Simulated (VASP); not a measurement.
Computed with PBE0 hybrid, VASP's PBE PAW potentials (set 64) (plane waves; VASP).

The input files of a VASP run:

**INCAR**
```
SYSTEM = Hf3N4
PREC = Accurate
ENCUT = 280
EDIFF = 1E-6
NELM = 100
ALGO = Normal
LREAL = Auto
LASPH = .TRUE.
ISMEAR = 0
SIGMA = 0.01
GGA = PE
AEXX = 0.25
HFRCUT = -1
LHFCALC = .TRUE.
PRECFOCK = Fast
ISYM = 3
LMAXMIX = 6
LWAVE = .FALSE.
LCHARG = .FALSE.
ISIF = 2
```

### KPOINTS
```
Automatic mesh
0
Gamma
3 3 3
0 0 0
```

File POSCAR:
```
Hf3N4
1.0
 -3.2927490000   3.2927490000   3.2927490000
  3.2927490000  -3.2927490000   3.2927490000
  3.2927490000   3.2927490000  -3.2927490000
Hf N
6 8
direct
  0.8750000000   0.2500000000   0.1250000000
  0.7500000000   0.3750000000   0.6250000000
  0.6250000000   0.7500000000   0.3750000000
  0.2500000000   0.1250000000   0.8750000000
  0.1250000000   0.8750000000   0.2500000000
  0.3750000000   0.6250000000   0.7500000000
  0.5000000000   0.0000000000   0.6336600000
  0.0000000000   0.1336600000   0.5000000000
  0.8663400000   0.8663400000   0.8663400000
  0.1336600000   0.5000000000   0.0000000000
  0.0000000000   0.6336600000   0.5000000000
  0.5000000000   0.0000000000   0.1336600000
  0.6336600000   0.5000000000   0.0000000000
  0.3663400000   0.3663400000   0.3663400000
```

POTCAR, in this order: Hf_pv N (PBE.64 set). Program: vasp_std.

At this cut-off the stress carries a large Pulay error, which makes the pressure too negative and pulls relaxed volumes low. Unless said otherwise, spin-orbit coupling is left out, though it shifts the bands of the heavy elements here.

What does the run give for the energy per atom (σ→0), pressure, largest force, band gap (on the k-mesh)?

```yaml
energy per atom (σ→0): -13.211 eV/atom
band gap (on the k-mesh): 2.54 eV
pressure: -20.32 GPa
largest_force: 0.214 eV/Å
```

**OSZICAR**
```
...
DAV:  15    -0.184949006912E+03    0.27795E-04   -0.12693E-04   532   0.444E-02    0.130E+00
DAV:  16    -0.184948989137E+03    0.17775E-04   -0.11646E-05   472   0.166E-02    0.779E-01
DAV:  17    -0.184948987777E+03    0.13606E-05   -0.11511E-05   476   0.130E-02    0.476E-01
DAV:  18    -0.184948989794E+03   -0.20174E-05   -0.17035E-06   312   0.607E-03    0.286E-01
DAV:  19    -0.184948991391E+03   -0.15968E-05   -0.72552E-07   304   0.406E-03    0.170E-01
DAV:  20    -0.184948992581E+03   -0.11896E-05   -0.28019E-07   304   0.254E-03    0.100E-01
DAV:  21    -0.184948993339E+03   -0.75888E-06   -0.88455E-08   304   0.149E-03
   1 F= -.18494899E+03 E0= -.18494899E+03  d E =-.337723E-14
```

The structure is the cubic Th3P4-type phase of Hf3N4 from a computed database, with its cell scaled. The cell was not relaxed at this level, so the pressure and gap are not those of the equilibrium volume. The k-mesh is coarse (spacing up to 0.45 per Å, 2π included), so the numbers may not be converged in it. The run is one of a series of settings (ENCUT = 280 against the base run), some of them coarse on purpose.
